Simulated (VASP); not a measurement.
Method: LDA (Ceperley-Alder, Perdew-Zunger), VASP's LDA PAW potentials (set 64) (plane waves; VASP 6.6.1).

VASP input:

INCAR:
```
SYSTEM  =  CdTe
PREC  =  Accurate; ENCUT  =  400; LREAL  =  F
LASPH  =  T
EDIFF  =  1E-8; NELM  =  100; ALGO  =  Normal
LMAXMIX  =  4
ISMEAR  =  0; SIGMA  =  0.05
IBRION  =  1; NSW  =  30; ISIF  =  2
EDIFFG  =  -0.001
LWAVE  =  F; LCHARG  =  F
```

File POSCAR:
```
CdTe
1.0
  0.0000000000   3.2450148977   3.2450148977
  3.2450148977   0.0000000000   3.2450148977
  3.2450148977   3.2450148977   0.0000000000
Cd Te
1 1
direct
  0.0000000000   0.0000000000   0.0000000000
  0.2500000000   0.2500000000   0.2500000000
```

KPOINTS:
```
Automatic mesh
0
G
 6 6 6
```

POTCAR, in this order: Cd Te (LDA.64 set). Program: vasp_std.

The run wrote:

OSZICAR:
```
       N       E                     dE             d eps       ncg     rms          rms(c)
DAV:   1     0.883058217975E+02    0.88306E+02   -0.72662E+03   432   0.966E+02
DAV:   2    -0.273728347645E+01   -0.91043E+02   -0.88379E+02   481   0.255E+02
DAV:   3    -0.624386149432E+01   -0.35066E+01   -0.34986E+01   501   0.538E+01
DAV:   4    -0.627814948894E+01   -0.34288E-01   -0.34285E-01   604   0.466E+00
DAV:   5    -0.627822475202E+01   -0.75263E-04   -0.75263E-04   486   0.207E-01    0.582E+00
DAV:   6    -0.605805946772E+01    0.22017E+00   -0.45814E-01   466   0.924E+00    0.470E+00
DAV:   7    -0.603581836966E+01    0.22241E-01   -0.10223E-01   471   0.242E+00    0.175E+00
DAV:   8    -0.603370470994E+01    0.21137E-02   -0.99838E-03   421   0.143E+00    0.479E-01
DAV:   9    -0.603340380724E+01    0.30090E-03   -0.80087E-04   491   0.337E-01    0.124E-01
DAV:  10    -0.603339251640E+01    0.11291E-04   -0.97567E-05   454   0.974E-02    0.540E-02
DAV:  11    -0.603339648486E+01   -0.39685E-05   -0.19813E-05   459   0.431E-02    0.283E-02
DAV:  12    -0.603339573305E+01    0.75181E-06   -0.18219E-06   467   0.115E-02    0.149E-02
DAV:  13    -0.603339569581E+01    0.37244E-07   -0.59584E-07   436   0.376E-03    0.391E-03
DAV:  14    -0.603339568625E+01    0.95629E-08   -0.43606E-08   481   0.255E-03
   1 F= -.60333957E+01 E0= -.60333957E+01  d E =-.603340E+01
```

OUTCAR:
```
------------------------ aborting loop because EDIFF is reached ----------------------------------------
  FORCE on cell =-STRESS in cart. coord.  units (eV):
  Direction    XX          YY          ZZ          XY          YZ          ZX
  --------------------------------------------------------------------------------------
  Total       -0.7079815     -0.7079815     -0.7079815      0.0000000      0.0000000     -0.0000000
  in kB      -16.5978727    -16.5978727    -16.5978727      0.0000000      0.0000000     -0.0000000
  external PRESSURE =     -16.5978727 kB  Pullay stress =       0.0000000 kB
  volume of cell :       68.34
      direct lattice vectors                 reciprocal lattice vectors
     0.000000000  3.245014898  3.245014898    -0.154082498  0.154082498  0.154082498
     3.245014898  0.000000000  3.245014898     0.154082498 -0.154082498  0.154082498
     3.245014898  3.245014898  0.000000000     0.154082498  0.154082498 -0.154082498
  FREE ENERGIE OF THE ION-ELECTRON SYSTEM (eV)
  ---------------------------------------------------
  free  energy   TOTEN  =        -6.0333956862 eV

  energy  without entropy=       -6.0333956862  energy(sigma->0) =       -6.03339569

 reached required accuracy - stopping structural energy minimisation
```
(Selected blocks of OUTCAR.)

The compound is CdTe in the zinc blende structure. This cell is one point of a volume scan, at 1.04 of the reference volume. The start is the result of an earlier pass.
